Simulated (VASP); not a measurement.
Consider the following.

```
Ba
1.0
   -2.53950     2.53950     2.53950
    2.53950    -2.53950     2.53950
    2.53950     2.53950    -2.53950
Ba
1
Direct
  0.00000   0.00000   0.00000
```

Computed with r2SCAN meta-GGA, VASP's PBE PAW potentials (set 64) (plane waves; VASP). Settings: 400 eV cut-off, 11×11×11 Γ-centred mesh, tetrahedra with Blöchl corrections, potentials Ba_sv.

### Question
The job: Ba (space group Im-3m), 1 atom, r2SCAN, static run, 400 eV, 11×11×11 Γ-centred mesh. Roughly how much core time does it take on a busy server core?

### Answer
About 5 core-minutes (one run on a shared machine, a rough figure). It had 56 irreducible k-points, 9 bands, up to 1207 plane waves and 32 electronic steps.

The structure comes from a measured Ba entry (Im-3m) of the Crystallography Open Database, whose conditions weren't checked. It was relaxed first.
